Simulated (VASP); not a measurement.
# GaGeTe (P6_3mc) in VASP: single point with PBEsol

Aim: the single point of GaGeTe with PBEsol.

Program: VASP 6.6.1. These are calculated values, not measurements. Logs are shortened: lines on timing, memory, paths and dates and some standing lists are left out, and cuts for length are marked.

## Step 1: The cell of the first run

It takes space group P6_3mc (No. 186, hexagonal). The conventional cell has a = 4.052 Å, b = 4.052 Å, c = 23.253 Å, α = 90.00°, β = 90.00°, γ = 120.00°. Ga (site symmetry 3m) has 1 Ge at 2.43 Å and 3 Te at 2.66 Å within 3.2 Å. Within 3.2 Å of Ga (site symmetry 3m) lie 1 Ge at 2.43 Å and 3 Te at 2.66 Å. Within 3.2 Å of Ge (site symmetry 3m) lie 1 Ga at 2.43 Å and 3 Ge at 2.47 Å. Within 3.2 Å of Ge (site symmetry 3m) lie 1 Ga at 2.43 Å and 3 Ge at 2.47 Å. Within 3.5 Å of Te (site symmetry 3m) lie 3 Ga at 2.66 Å. Within 3.5 Å of Te (site symmetry 3m) lie 3 Ga at 2.66 Å.

## Step 2: Single point, PBEsol

INCAR

```
SYSTEM = GaGeTe
PREC = Accurate
ENCUT = 520
EDIFF = 1E-6
ISMEAR = 0
SIGMA = 0.1
LREAL = .False.
LASPH = .True.
NELM = 60
ALGO = Normal
ISIF = 2
LWAVE = .False.
LCHARG = .False.
GGA = PS
NBANDS = 78
KPAR = 4
```

KPOINTS

```
regular mesh
0
Gamma
  12 12 2
  0 0 0
```

POSCAR

```
GaGeTe
1.0
    4.0520108147      0.0000000000      0.0000000000
   -2.0260054073      3.5091443020      0.0000000000
    0.0000000000      0.0000000000     23.2531924396
Ga Ge Te
4 4 4
Direct
    0.0000000000      0.0000000000      0.1281839720
    0.0000000000      0.0000000000      0.6281839720
    0.3333333333      0.6666666667      0.3717322935
    0.6666666667      0.3333333333      0.8717322935
    0.0000000000      0.0000000000      0.2327910542
    0.0000000000      0.0000000000      0.7327910542
    0.3333333333      0.6666666667      0.2671548424
    0.6666666667      0.3333333333      0.7671548424
    0.3333333333      0.6666666667      0.5738221349
    0.6666666667      0.3333333333      0.0738221349
    0.3333333333      0.6666666667      0.9262157029
    0.6666666667      0.3333333333      0.4262157029
```

Potentials or basis: VASP PAW PBE potentials, release 64 (Ga_d, Ge_d, Te).

On the command line:

```bash
$ cat potpaw_PBE.64/Ga_d/POTCAR potpaw_PBE.64/Ge_d/POTCAR potpaw_PBE.64/Te/POTCAR > POTCAR
$ mpirun -np 4 vasp_std > vasp.out
```

OUTCAR:

```text
SYSTEM = GaGeTe
   PREC = Accurate
   ENCUT = 520
   EDIFF = 1E-6
   ISMEAR = 0
   LREAL = .False.
   LASPH = .True.
   NELM = 60
   ISIF = 2
   GGA = PS

 ion  position               nearest neighbor table
   1  0.000  0.000  0.128-   5 2.43  10 2.66  10 2.66  10 2.66
   2  0.000  0.000  0.628-   6 2.43   9 2.66   9 2.66   9 2.66
   3  0.333  0.667  0.372-   7 2.43  12 2.66  12 2.66  12 2.66
   4  0.667  0.333  0.872-   8 2.43  11 2.66  11 2.66  11 2.66
   5  0.000  0.000  0.233-   1 2.43   7 2.47   7 2.47   7 2.47
   6  0.000  0.000  0.733-   2 2.43   8 2.47   8 2.47   8 2.47
   7  0.333  0.667  0.267-   3 2.43   5 2.47   5 2.47   5 2.47
   8  0.667  0.333  0.767-   4 2.43   6 2.47   6 2.47   6 2.47
   9  0.333  0.667  0.574-   2 2.66   2 2.66   2 2.66
  10  0.667  0.333  0.074-   1 2.66   1 2.66   1 2.66
  11  0.333  0.667  0.926-   4 2.66   4 2.66   4 2.66
  12  0.667  0.333  0.426-   3 2.66   3 2.66   3 2.66

  LATTYP: Found a hexagonal cell.
 ALAT       =     4.0520108147
 C/A-ratio  =     5.7386797575

  Lattice vectors:

 A1 = (   4.0520108147,   0.0000000000,   0.0000000000)
 A2 = (  -2.0260054073,   3.5091443020,   0.0000000000)
 A3 = (   0.0000000000,   0.0000000000,  23.2531924396)

Analysis of symmetry for initial positions (statically):
=====================================================================
 Subroutine PRICEL returns:
 Original cell was already a primitive cell.

 Routine SETGRP: Setting up the symmetry group for a
 hexagonal supercell.

 Subroutine GETGRP returns: Found 12 space group operations
 (whereof  6 operations were pure point group operations)
 out of a pool of 24 trial point group operations.

The static configuration has the point symmetry C_3v.
 The point group associated with its full space group is C_6v.

Analysis of symmetry for dynamics (positions and initial velocities):
=====================================================================
 Subroutine PRICEL returns:
 Original cell was already a primitive cell.

 Routine SETGRP: Setting up the symmetry group for a
 hexagonal supercell.

 Subroutine GETGRP returns: Found 12 space group operations
 (whereof  6 operations were pure point group operations)
 out of a pool of 24 trial point group operations.

The dynamic configuration has the point symmetry C_3v.
 The point group associated with its full space group is C_6v.

 Subroutine INISYM returns: Found 12 space group operations
 (whereof  6 operations are pure point group operations),
 and found     1 'primitive' translations

----------------------------------------------------------------------------------------

                                     Primitive cell

  volume of cell :     330.6393

  direct lattice vectors                    reciprocal lattice vectors
     4.052010815  0.000000000  0.000000000     0.246791049  0.142484879  0.000000000
    -2.026005407  3.509144302  0.000000000     0.000000000  0.284969757  0.000000000
     0.000000000  0.000000000 23.253192440     0.000000000  0.000000000  0.043004848

  length of vectors
     4.052010815  4.052010815 23.253192440     0.284969757  0.284969757  0.043004848

  position of ions in fractional coordinates (direct lattice)
     0.000000000  0.000000000  0.128183972
     0.000000000  0.000000000  0.628183972
     0.333333333  0.666666667  0.371732294
     0.666666667  0.333333333  0.871732294
     0.000000000  0.000000000  0.232791054
     0.000000000  0.000000000  0.732791054
     0.333333333  0.666666667  0.267154842
     0.666666667  0.333333333  0.767154842
     0.333333333  0.666666667  0.573822135
     0.666666667  0.333333333  0.073822135
     0.333333333  0.666666667  0.926215703
     0.666666667  0.333333333  0.426215703

  ion indices of the primitive-cell ions
   primitive index   ion index
                 1           1
                 2           2
                 3           3
                 4           4
                 5           5
                 6           6
                 7           7
                 8           8
                 9           9
                10          10
                11          11
                12          12

----------------------------------------------------------------------------------------

 KPOINTS: regular mesh

Automatic generation of k-mesh.
 Grid dimensions read from file:
 generate k-points for:   12   12    2

 Generating k-lattice:

  Cartesian coordinates                     Fractional coordinates (reciprocal lattice)
     0.020565921  0.011873740  0.000000000     0.083333333  0.000000000  0.000000000
     0.000000000  0.023747480  0.000000000     0.000000000  0.083333333  0.000000000
     0.000000000  0.000000000  0.021502424     0.000000000  0.000000000  0.500000000

  Length of vectors
     0.023747480  0.023747480  0.021502424

  Shift w.r.t. Gamma in fractional coordinates (k-lattice)
     0.000000000  0.000000000  0.000000000

 Subroutine IBZKPT returns following result:
 ===========================================

 Found     38 irreducible k-points:

 Following reciprocal coordinates:
            Coordinates               Weight
  0.000000  0.000000  0.000000      1.000000
  0.083333  0.000000  0.000000      6.000000
  0.166667  0.000000  0.000000      6.000000
  0.250000  0.000000  0.000000      6.000000
  0.333333 -0.000000  0.000000      6.000000
  0.416667  0.000000  0.000000      6.000000
[... 16 lines left out ...]
  0.250000  0.000000  0.500000      6.000000
  0.333333 -0.000000  0.500000      6.000000
 [... further k-points ...]
   k-points           NKPTS =     38   k-points in BZ     NKDIM =     38   number of bands    NBANDS=     78
   number of dos      NEDOS =    301   number of ions     NIONS =     12
   total plane-waves  NPLWV = 162000
   dimension x,y,z NGX =    30 NGY =   30 NGZ =  180
   dimension x,y,z NGXF=    60 NGYF=   60 NGZF=  360
   ions per type =               4   4   4
   NGX,Y,Z   is equivalent  to a cutoff of  12.31, 12.31, 12.87 a.u.
   NGXF,Y,Z  is equivalent  to a cutoff of  24.62, 24.62, 25.74 a.u.
 SYSTEM =  GaGeTe
   PREC   = accura    normal or accurate (medium, high low for compatibility)
   ISTART =      0    job   : 0-new  1-cont  2-samecut
   ICHARG =      2    charge: 1-file 2-atom 10-const
   ISPIN  =      1    spin polarized calculation?
   LNONCOLLINEAR =      F non collinear calculations
   LSORBIT =      F    spin-orbit coupling
   LASPH  =      T    aspherical Exc in radial PAW
   ENCUT  =  520.0 eV  38.22 Ry    6.18 a.u.   7.53  7.53 43.24*2*pi/ulx,y,z
   NELM   =     60;   NELMIN=  2; NELMDL= -5     # of ELM steps
   EDIFF  = 0.1E-05   stopping-criterion for ELM
   LREAL  =      F    real-space projection
   EDIFFG = 0.1E-04   stopping-criterion for IOM
   NSW    =      0    number of steps for IOM
   IBRION =     -1    ionic relax: 0-MD 1-quasi-New 2-CG
   NFREE  =      0    steps in history (QN), initial steepest desc. (CG)
   ISIF   =      2    stress and relaxation
   ISYM   =      2    0-nonsym 1-usesym 2-fastsym
   POTIM  = 0.5000    time-step for ionic-motion
   TEBEG  =    0.0;   TEEND  =   0.0 temperature during run
   PSTRESS=    0.0 pullay stress
   NELECT =     132.0000    total number of electrons
   NUPDOWN=      -1.0000    fix difference up-down
   EMIN   =  10.00;   EMAX   =-10.00  energy-range for DOS
   EFERMI =   0.00;   METHOD = LEGACY
   ISMEAR =     0;   SIGMA  =   0.10  broadening in eV -4-tet -1-fermi 0-gaus
   EFERMI_NEDOS =   21; number of points for ismear=-14 and -15
   IALGO  =     38    algorithm
   IMIX   =      4    mixing-type and parameters
     AMIX     =   0.40;   BMIX     =  1.00
     AMIX_MAG =   1.60;   BMIX_MAG =  1.00
  volume/ion in A,a.u.               =      27.55       185.94
  Fermi-wavevector in a.u.,A,eV,Ry     =   1.205447  2.277964 19.770649  1.453102
  Thomas-Fermi vector in A             =   2.341143
   LORBIT       =      0    0 simple, 1 ext, 2 COOP (PROOUT), +10 PAW based schemes
   GGA     = PS    functional components
   LHFCALC =     F    Hartree Fock is set to
   AEXX    =    0.0000 exact exchange contribution
   IVDW    =     0    specifies the selected vdW correction
   LEPSILON=     F    determine dielectric tensor
   LRPA    =     F    only Hartree local field effects (RPA)
 non-spin polarized calculation
 Gauss-broadening in eV      SIGMA  =   0.10
  energy-cutoff  :      520.00
  volume of cell :      330.64
 maximum number of plane-waves:      8961
   NGX = 15   NGY = 15   NGZ = 87

 number of electron     131.9999938 magnetization

 Free energy of the ion-electron system (eV)
  ---------------------------------------------------
  ext. energy  EPLUGINS =         0.00000000
  ---------------------------------------------------
  free energy    TOTEN  =       -49.74052873 eV

  energy without entropy =      -49.74014995  energy(sigma->0) =      -49.74033934

 E-fermi :   4.8450     XC(G=0):  -9.3990

 val. band max:        4.7949625893   @ k =   0.0000   0.0000   0.0000
 cond. band min:       4.8869244620   @ k =   0.0000   0.0000   0.0000
 fundamental gap:      0.0919618726
 Fermi energy:         4.8449518090

 k-point     1 :       0.0000    0.0000    0.0000
  band No.  band energies     occupation
      1     -19.9873      2.00000
      2     -19.9873      2.00000
      3     -19.9873      2.00000
      4     -19.9873      2.00000
      5     -19.9212      2.00000
      6     -19.9212      2.00000
[... 70 lines left out ...]
     77       8.1526      0.00000
     78       8.1641      0.00000

 k-point     2 :       0.0833    0.0000    0.0000
  band No.  band energies     occupation
      1     -19.9898      2.00000
      2     -19.9898      2.00000
      3     -19.9885      2.00000
      4     -19.9885      2.00000
      5     -19.9187      2.00000
      6     -19.9186      2.00000
[... 70 lines left out ...]
     77       8.0495      0.00000
     78       8.0765      0.00000
[... 1699 lines left out ...]
     77       8.4954      0.00000
     78       8.4954      0.00000

 k-point    24 :       0.3333   -0.0000    0.5000
  band No.  band energies     occupation
      1     -20.0044      2.00000
      2     -20.0044      2.00000
      3     -19.9857      2.00000
      4     -19.9857      2.00000
      5     -19.9191      2.00000
      6     -19.9191      2.00000
[... 70 lines left out ...]
     77       8.2576      0.00000
     78       8.2576      0.00000

 [... further k-points ...]

------------------------ aborting loop because EDIFF is reached ----------------------------------------

  FORCE on cell =-STRESS in cart. coord.  units (eV):
  Direction    XX          YY          ZZ          XY          YZ          ZX
  --------------------------------------------------------------------------------------
  -------------------------------------------------------------------------------------
  Total        0.3595084      0.3595084      0.3512954      0.0000000      0.0000000     -0.0000000
  in kB        1.7420683      1.7420683      1.7022706      0.0000000      0.0000000     -0.0000000
  external PRESSURE =       1.7288024 kB  Pullay stress =       0.0000000 kB

 VOLUME and BASIS-vectors are now :
 -----------------------------------------------------------------------------
  energy-cutoff  :      520.00
  volume of cell :      330.64
      direct lattice vectors                 reciprocal lattice vectors
     4.052010815  0.000000000  0.000000000     0.246791049  0.142484879  0.000000000
    -2.026005407  3.509144302  0.000000000     0.000000000  0.284969757  0.000000000
     0.000000000  0.000000000 23.253192440     0.000000000  0.000000000  0.043004848

 POSITION                                       TOTAL-FORCE (eV/Angst)
 -----------------------------------------------------------------------------------
      0.00000      0.00000      2.98069        -0.000000     -0.000000      0.026282
      0.00000      0.00000     14.60728        -0.000000     -0.000000      0.026282
     -0.00000      2.33943      8.64396         0.000000     -0.000000     -0.026341
      2.02601      1.16971     20.27056        -0.000000      0.000000     -0.026341
      0.00000      0.00000      5.41314         0.000000     -0.000000     -0.000981
      0.00000      0.00000     17.03973         0.000000     -0.000000     -0.000981
     -0.00000      2.33943      6.21220         0.000000     -0.000000      0.001128
      2.02601      1.16971     17.83880        -0.000000     -0.000000      0.001128
     -0.00000      2.33943     13.34320         0.000000     -0.000000     -0.023388
      2.02601      1.16971      1.71660        -0.000000      0.000000     -0.023388
     -0.00000      2.33943     21.53747         0.000000     -0.000000      0.023300
      2.02601      1.16971      9.91088        -0.000000     -0.000000      0.023300
 -----------------------------------------------------------------------------------
    total drift:                                0.000000      0.000000     -0.001215

  FREE ENERGIE OF THE ION-ELECTRON SYSTEM (eV)
  ---------------------------------------------------
  free  energy   TOTEN  =       -49.7405287329 eV

  energy  without entropy=      -49.7401499486  energy(sigma->0) =      -49.74033934
```

Wall time 16 min (4 MPI ranks of AMD EPYC 7R13 (Zen 3), shared host); peak memory 0.91 GiB.

Results:

| Quantity | Value |
| --- | --- |
| Free energy | -49.7405 eV |
| Pressure | 0.2 GPa |
| Largest force | 0.026 eV/Å |
| Band gap on the k mesh | 0.09 eV |

Forces in eV/Å, atoms in the order of the input:
```
Ga   0.000  0.000  0.026
Ga   0.000  0.000  0.026
Ga   0.000  0.000 -0.026
Ga   0.000  0.000 -0.026
Ge   0.000  0.000 -0.001
Ge   0.000  0.000 -0.001
Ge   0.000  0.000  0.001
Ge   0.000  0.000  0.001
Te   0.000  0.000 -0.023
Te   0.000  0.000 -0.023
Te   0.000  0.000  0.023
Te   0.000  0.000  0.023
```

Levels at points of the mesh, in eV from the valence-band top:
```csv
k point,band 62,band 63,band 64,band 65,band 66,band 67,band 68,band 69,band 70,band 71
"(0.00, 0.00, 0.00)",-0.82,-0.82,-0.78,-0.78,0.00,0.09,0.31,0.64,1.18,1.39
"(0.50, 0.00, 0.00)",-2.57,-2.16,-2.06,-1.97,-1.66,0.29,0.45,1.01,1.06,1.11
"(0.00, 0.00, 0.50)",-0.80,-0.80,-0.80,-0.74,-0.74,0.30,0.30,0.96,0.96,1.40
"(0.50, 0.00, 0.50)",-2.66,-2.11,-2.11,-1.84,-1.84,0.51,0.51,0.91,0.91,1.04
```

Caveat: the PAW data sets were made with another functional, which shifts forces and pressure a little; spin-orbit coupling is left out, which moves the levels of the heavy elements; this functional lacks dispersion, which binds layers or chains, so the pressure and a relaxed spacing across them are unreliable. A k mesh can miss the band edges.
